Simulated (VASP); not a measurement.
The system is BaCa3S4.

```
CELL_PARAMETERS angstrom
5.86500 0.00000 0.00000
0.00000 5.86500 0.00000
0.00000 0.00000 5.86500
ATOMIC_POSITIONS crystal
Ca 0.00000 0.00000 0.00000
Ca 0.00000 0.50000 0.50000
Ca 0.50000 0.00000 0.50000
Ba 0.50000 0.50000 0.00000
S 0.50000 0.50000 0.50000
S 0.00000 0.00000 0.50000
S 0.00000 0.50000 0.00000
S 0.50000 0.00000 0.00000
```

The cell was built by a generator and needn't be a form met in nature.

| Item | Value |
| --- | --- |
| Program | VASP 6.6.1 |
| Task | relaxation of cell and atoms |
| Functional | PBE |
| Potentials or basis | VASP PAW PBE potentials, release 64 (Ca_sv, Ba_sv, S) |
| Cutoff | 600 eV |
| k mesh | 3 × 3 × 3 |
| Occupations | fermi-dirac, width 0.01 eV |
| Spin | no spin polarisation |

At the start: pressure 2.9 GPa; volume 25.22 Å³/atom.

Q: How do energy, volume and symmetry change on relaxing?

A: Over 3 steps the energy falls by 11.1 meV/atom and the volume is 26.51 Å³/atom (+5.1 %); space group Pm-3m (No. 221, to 0.05 Å).

Step by step:
```
step  energy change (eV)  largest force (eV/Å)  pressure (GPa)  volume (Å³)
   1              0.0000                0.0000            2.87       201.75
   2             -0.0821                0.0000           -0.72       215.24
   3             -0.0892                0.0000            0.01       212.12
```

Final structure:
```
Ca Ba S
1.0
     5.96385    0.00000    0.00000
     0.00000    5.96385    0.00000
     0.00000    0.00000    5.96385
Ca Ba S
3 1 4
Direct
  0.00000 0.00000 0.00000
  0.00000 0.50000 0.50000
  0.50000 0.00000 0.50000
  0.50000 0.50000 0.00000
  0.50000 0.50000 0.50000
  0.00000 0.00000 0.50000
  0.00000 0.50000 0.00000
  0.50000 0.00000 0.00000
```

The PBE cell relaxation behind this (8 atoms in its input) took 2 min on one MPI rank of Intel Xeon Platinum 8375C (Ice Lake). Launch command: `mpirun -np 1 vasp_std > vasp.out`. The host was shared with other jobs, which can slow a run.
